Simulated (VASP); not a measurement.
Consider the following.

```
CELL_PARAMETERS angstrom
      4.51769     2.46003     2.46003
      2.46003     4.51769     2.46003
      2.46003     2.46003     4.51769
ATOMIC_POSITIONS crystal
  Fe 0.00000 0.00000 0.00000
  Fe 0.50000 0.50000 0.50000
  O  0.25000 0.25000 0.25000
  O  0.75000 0.75000 0.75000
```
Starting moments (μB, in the order of the record's atoms Fe Fe O O): 3.4 -3.4 0.0 0.0.

Method: revPBE GGA, VASP's PBE PAW potentials (set 64) (plane waves; VASP). Settings: 520 eV cut-off, 14×14×14 Γ-centred mesh, tetrahedra with Blöchl corrections, potentials Fe O.

The cores are frozen, which limits the accuracy of field gradients.

**Question.** Give the principal components of the electric field gradient (V/Å²) and the asymmetry η at each nucleus.

**Answer.** 
```csv
atom,Vxx,Vyy,Vzz,η
Fe1,4.3,4.3,-8.5,0.00
Fe2,4.3,4.3,-8.5,0.00
O3,-12.9,-12.9,25.7,0.00
O4,-12.9,-12.9,25.7,0.00
```

The compound is FeO in the rock salt, AFM-II order structure. It was relaxed first.
